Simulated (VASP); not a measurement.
VASP runs on PW (space group Pnma) share one base input (PBEsol GGA, plane waves, VASP's PBE PAW potentials (set 64)) and change the settings named in each case.

POSCAR:
```
PW
1
    5.7417100000     0.0000000000     0.0000000000
    0.0000000000     3.2706200000     0.0000000000
    0.0000000000     0.0000000000     6.2033100000
P W
4 4
Direct
  0.3143800000   0.7500000000   0.5678400000
  0.6856200000   0.2500000000   0.4321600000
  0.1856200000   0.2500000000   0.0678400000
  0.8143800000   0.7500000000   0.9321600000
  0.9862900000   0.7500000000   0.3127800000
  0.0137100000   0.2500000000   0.6872200000
  0.5137100000   0.2500000000   0.8127800000
  0.4862900000   0.7500000000   0.1872200000
```

INCAR:
```
ALGO=Normal
EDIFF=1E-6
ENCUT=300
GGA=PS
ISIF=2
ISMEAR=0
LASPH=.TRUE.
LCHARG=.FALSE.
LMAXMIX=6
LREAL=.FALSE.
LWAVE=.FALSE.
NELM=100
PREC=Accurate
SIGMA=0.136
SYSTEM=PW
```

File KPOINTS:
```
Automatic mesh
0
Gamma
3 6 3
0 0 0
```

POTCAR, in this order: P W_sv (PBE.64 set). Program: vasp_std.

```tsv
change	E(σ→0) (eV/atom)	pressure (GPa)	largest force (eV/Å)	−TS (eV)
base run	-10.2398	-3.91	0.130	-0.0236
GGA removed, POTCAR P W_sv (LDA.64 set)	-10.5481	…	…	…
GGA_COMPAT = .FALSE., LNONCOLLINEAR = .TRUE., LSORBIT = .TRUE., MAGMOM = 0.0 0.0 0.0 0.0 0.0 0.0 0.0 0.0 0.0 0.0 0.0 0.0 0.0 0.0 0.0 0.0 0.0 0.0 0.0 0.0 0.0 0.0 0.0 0.0, program vasp_ncl	-10.6379	-3.34	0.138	-0.0266
KPOINTS 2×4×2 Γ-centred mesh	-10.2617	…	…	…
```

### Question
Fill in the missing entries.

### Answer

- KPOINTS 2×4×2 Γ-centred mesh, pressure (GPa): -4.45
- KPOINTS 2×4×2 Γ-centred mesh, largest force (eV/Å): 0.037
- KPOINTS 2×4×2 Γ-centred mesh, −TS (eV): -0.0110
- GGA removed, POTCAR P W_sv (LDA.64 set), pressure (GPa): -7.30
- GGA removed, POTCAR P W_sv (LDA.64 set), largest force (eV/Å): 0.116
- GGA removed, POTCAR P W_sv (LDA.64 set), −TS (eV): -0.0237

Energies of different potentials or functionals have different zeros.  Unless said otherwise, spin-orbit coupling is left out, though it shifts the bands of the heavy elements here. At 300 eV the pressure can carry a Pulay error.

Left out are runs that ran out of time, are held back, or changed the cell or the kind of run, fixed moments of cells without a moment, rows past the twelfth, gaps on odd meshes, pressures of charged cells and columns that move by less than the noise.

The structure comes from a computed database's PW entry (Pnma); how it stands against other phases isn't given here. The cell was not relaxed at this level, forces remain on its atoms.
